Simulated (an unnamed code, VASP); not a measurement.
# SnSe2: VASP beside the unnamed code, part 2 of 2

Wanted: the spread between two codes on one cell, functional and k mesh. Of the first pair: The structure shown is the start of the unnamed-code relaxation below; VASP solves that cell, so the two are compared at the walk's first step.

VASP 6.6.1 and the unnamed code.

So far: Set-up; the unnamed code: relaxation, PBE with D3(BJ); VASP: single point, PBE with D3(BJ), start cell, pair 1.

### 3. VASP: single point, PBE with D3(BJ), start cell, pair 1 (continued)

Level of this step: PBE with D3(BJ); plane waves and PAW (Se, Sn_d) (VASP).

Numbers of over 12 decimals in the logs are rounded to 6 here.

OUTCAR, selected parts (step 3):

```text
ion  position               nearest neighbor table
   1  0.333  0.667  0.000-   3 2.73   3 2.73   3 2.73
   2  0.667  0.333  0.518-   3 2.73   3 2.73   3 2.73
   3  0.000  0.000  0.259-   1 2.73   2 2.73   1 2.73   2 2.73   1 2.73   2 2.73

  LATTYP: Found a hexagonal cell.
 ALAT       =     3.8350000000
 C/A-ratio  =     1.6010430248

 Subroutine GETGRP returns: Found 12 space group operations
 (whereof  6 operations were pure point group operations)

The static configuration has the point symmetry C_3v.
 The point group associated with its full space group is D_3d.

 Found     35 irreducible k-points:

   k-points           NKPTS =     35   k-points in BZ     NKDIM =     35   number of bands    NBANDS=     19

   dimension x,y,z NGX =    28 NGY =   28 NGZ =   40
   dimension x,y,z NGXF=    56 NGYF=   56 NGZF=   80

   ENCUT  =  400.0 eV  29.40 Ry    5.42 a.u.   6.25  6.25 10.01*2*pi/ulx,y,z

   NELECT =      26.0000    total number of electrons

 k-points in reciprocal lattice and weights: Automatic mesh
   0.00000000  0.00000000  0.00000000       0.004
   0.12500000  0.00000000  0.00000000       0.023
   0.25000000  0.00000000  0.00000000       0.023
   0.37500000  0.00000000  0.00000000       0.023
   0.50000000  0.00000000  0.00000000       0.012
   0.12500000  0.12500000  0.00000000       0.023
   0.25000000  0.12500000  0.00000000       0.047
   0.37500000  0.12500000  0.00000000       0.047
   0.25000000  0.25000000  0.00000000       0.023
[...]
0.25000000  0.25000000  0.50000000       0.023
   0.37500000  0.25000000  0.50000000       0.023

 average (electrostatic) potential at core
       1 -53.4839       2 -53.4839       3-102.7859

 E-fermi :   4.4174

 k-point     1 :       0.0000    0.0000    0.0000
  band No.  band energies     occupation
    ...
      9       3.4975      2.00000
     10       3.4975      2.00000
     11       3.7204      2.00000
     12       3.7204      2.00000
     13       3.9903      2.00000
     14       4.9670      0.00000
     15       7.1245      0.00000
     16       8.6885      0.00000
     17       8.6885      0.00000
     18      12.1759      0.00000
    ...

 k-point     2 :       0.1250    0.0000    0.0000
  band No.  band energies     occupation
    ...
      9       2.0712      2.00000
     10       2.9351      2.00000
     11       2.9487      2.00000
     12       3.9710      2.00000
     13       4.0657      2.00000
     14       5.9964      0.00000
     15       7.7453      0.00000
     16       8.4257      0.00000
     17       8.9331      0.00000
     18      11.7003      0.00000
    ...

 k-point     3 :       0.2500    0.0000    0.0000
  band No.  band energies     occupation
    ...
      9       0.6117      2.00000
     10       1.7570      2.00000
     11       2.2503      2.00000
     12       3.8156      2.00000
     13       3.9735      2.00000
     14       5.9702      0.00000
     15       7.8985      0.00000
     16       9.2618      0.00000
     17       9.5482      0.00000
     18      10.5089      0.00000
    ...

 Edisp (eV)   -1.06951

  Total       0.02598     0.02598    -0.01708    -0.00000     0.00000     0.00000
  in kB       0.53233     0.53233    -0.34991    -0.00000     0.00000     0.00000
  external pressure =        0.24 kB  Pullay stress =        0.00 kB

  energy-cutoff  :      400.00
  volume of cell :       78.20
      direct lattice vectors                 reciprocal lattice vectors
     3.835000000  0.000000000  0.000000000     0.260756193  0.150547677  0.000000000
    -1.917500000  3.321207000  0.000000000     0.000000000  0.301095355  0.000000000
     0.000000000  0.000000000  6.140000000     0.000000000  0.000000000  0.162866450

 POSITION                                       TOTAL-FORCE (eV/Angst)
 -----------------------------------------------------------------------------------
     -0.00000      2.21414      0.00000         0.000000     -0.000000     -0.096105
      1.91750      1.10707      3.18000        -0.000000      0.000000      0.096105
      0.00000      0.00000      1.59000        -0.000000     -0.000000     -0.000000
 -----------------------------------------------------------------------------------
    total drift:                                0.000000      0.000000     -0.000152

  FREE ENERGIE OF THE ION-ELECTRON SYSTEM (eV)
  ---------------------------------------------------
  free  energy   TOTEN  =       -12.8928702994 eV

  energy  without entropy=      -12.8928702994  energy(sigma->0) =      -12.89287030

 total charge
# of ion       s       p       d       tot
------------------------------------------
    1        1.486   2.302   0.027   3.816
    2        1.486   2.302   0.027   3.816
    3        1.063   1.008  10.093  12.164
--------------------------------------------------
tot          4.036   5.613  10.147  19.796

[... 3 further parts left out ...]
```

The run ends at a pressure of 0.02 GPa, with forces up to 0.096 eV/Å.

### 4. Side by side

Known differences besides the potentials themselves: fixed occupations in the unnamed code, narrow Gaussian smearing in VASP; the data sets hold 46 valence electrons in the unnamed code (on its default PAW (the set named soft_2) files) and 26 in VASP; the cutoff is 420 eV in the unnamed code and 400 eV in VASP. Total energies have different zeros and are not compared.

Forces (eV/Å; atoms numbered as in POSCAR):

```
atom       unnamed x, y, z          VASP x, y, z
 Se1  0.000, 0.000, -0.082  0.000, 0.000, -0.096
 Se2   0.000, 0.000, 0.082   0.000, 0.000, 0.096
 Sn3   0.000, 0.000, 0.000   0.000, 0.000, 0.000
```

The forces differ by 6.4 meV/Å r.m.s., which is 14.2 % of the r.m.s. force of 0.045 eV/Å (both taken over all components).

### 5. The unnamed code: relaxation, PBE with D3(BJ)

This run makes the geometry at which the two programs are then compared. The cell compared in this pair holds 76.60 Å³, against 78.20 Å³ for the pair before.

The structure compared here is the end of the unnamed-code relaxation.

This is the run of step 2 again, met here at its other cell.

### 6. VASP: single point, PBE with D3(BJ), cell relaxed in part, pair 2

The same cell, functional and mesh now go to VASP, with its own data sets.

Input file INCAR:

```
SYSTEM = SnSe2
PREC = Accurate
ENCUT = 500
EDIFF = 1E-06
NELM = 120
ISMEAR = 0
SIGMA = 0.01
LREAL = .FALSE.
ALGO = Normal
GGA = PE
IVDW = 12
NBANDS = 19
LORBIT = 11
LWAVE = .FALSE.
LCHARG = .FALSE.
ISIF = 2
LASPH = .TRUE.
GGA_COMPAT = .FALSE.
EFERMI = MIDGAP
```

Input file POSCAR:

```
SnSe2
1.0
    3.8350000000      0.0000000000      0.0000000000
   -1.9175000000      3.3212074235      0.0000000000
    0.0000000000      0.0000000000      6.0144348864
Se Sn
2 1
Direct
    0.3333333333      0.6666666667      0.9936373875
    0.6666666667      0.3333333333      0.5242779219
    0.0000000000      0.0000000000      0.2589576547
```

Input file KPOINTS:

```
Automatic mesh
0
Gamma
8 8 4
0 0 0
```

Potentials, in the order of the species: Se and Sn_d (PBE family, release 64).

Command:

```
> mpirun -np 1 vasp_std
```

Output:

```text
[... set-up lines as in an earlier step ...]
 entering main loop
       N       E                     dE             d eps       ncg     rms          rms(c)
DAV:   1     0.199894109757E+03    0.19989E+03   -0.12271E+04  1351   0.155E+03
DAV:   2     0.100110915334E+02   -0.18988E+03   -0.18415E+03  1416   0.382E+02
DAV:   3    -0.113569571125E+02   -0.21368E+02   -0.20875E+02  1652   0.115E+02
DAV:   4    -0.120392480641E+02   -0.68229E+00   -0.68124E+00  1560   0.217E+01
[...]
DAV:  10    -0.118031199612E+02   -0.78259E-05   -0.12023E-04  1694   0.756E-02    0.329E-02
DAV:  11    -0.118031489663E+02   -0.29005E-04   -0.46126E-05  1393   0.392E-02    0.854E-03
DAV:  12    -0.118031489716E+02   -0.52823E-08   -0.22853E-06  1391   0.116E-02
   1 F= -.12896773E+02 E0= -.12896773E+02  d E =0.000000E+00
```

Hardware: 1 MPI rank of Intel Xeon Platinum 8488C (Sapphire Rapids), shared host.

Parts of OUTCAR (step 6):

```text
 Edisp (eV)   -1.09362

  Total       0.09789     0.09789     0.02191    -0.00000    -0.00000     0.00000
  in kB       2.04730     2.04730     0.45818    -0.00000    -0.00000     0.00000
  external pressure =        1.52 kB  Pullay stress =        0.00 kB

 POSITION                                       TOTAL-FORCE (eV/Angst)
 -----------------------------------------------------------------------------------
     -0.00000      2.21414      5.97617        -0.000000      0.000000     -0.008909
      1.91750      1.10707      3.15324         0.000000     -0.000000      0.008909
      0.00000      0.00000      1.55748        -0.000000      0.000000      0.000000
 -----------------------------------------------------------------------------------
    total drift:                                0.000000      0.000000      0.000049

  FREE ENERGIE OF THE ION-ELECTRON SYSTEM (eV)
  ---------------------------------------------------
  free  energy   TOTEN  =       -12.8967726730 eV

  energy  without entropy=      -12.8967726730  energy(sigma->0) =      -12.89677267

[... 1 part as in an earlier step ...]

[... 2 further parts left out ...]
[key lines of the parts left out:]
E-fermi :   4.7023
```

The run ends at a pressure of 0.15 GPa, with forces up to 0.0089 eV/Å.

### 7. Side by side

What differs besides the data sets and the points named for the pairs above, as far as they apply: the data sets hold 46 valence electrons in the unnamed code (on its default PAW (the set named soft_2) files) and 26 in VASP; the cutoff is 420 eV in the unnamed code and 500 eV in VASP; the unnamed code's pressure holds a Pulay correction, VASP's none. Total energies have different zeros and are not compared.

Compared:

```csv
quantity,unnamed code,VASP,difference
pressure (GPa),0.08,0.15,-0.07
gap on the k mesh (eV),0.593,0.587,+0.006
```

The largest component of a force difference here is 14 meV/Å. A gap on the mesh is an upper bound, since the band edges may lie between its points.

### 8. Outcome

```
r.m.s. force difference (single point, PBE with D3(BJ), start cell, pair 1)                   : 6.4 meV/Å
difference in gap on the k mesh (single point, PBE with D3(BJ), cell relaxed in part, pair 2) : 0.0060 eV
r.m.s. force difference (single point, PBE with D3(BJ), cell relaxed in part, pair 2)         : 6.4 meV/Å
```

In words: The r.m.s. force difference is 6.4 meV/Å (single point, PBE with D3(BJ), start cell, pair 1), within the 12 meV/Å picked in this series as the mark of a large difference. The data sets hold unlike numbers of valence electrons (46 in the unnamed code and 26 in VASP), so part of the differences may come from the potentials. How closely two codes agree says nothing of how well the functional describes the real material.

[Lines on the potential files, build, host, timing and source positions are cut from VASP's logs without a mark.]

[Logs are printed without paths, hosts, clocks, repeated set-up lines and the standing remarks that a program may print on its own settings, such as how far it seeks lower states.]

[Hosts, paths, dates, database ids (printed as entryN), source tags and the programs' standing remarks are cut or masked in the printed files.]

[VASP runs that did not converge can be left out without a line of their own.]
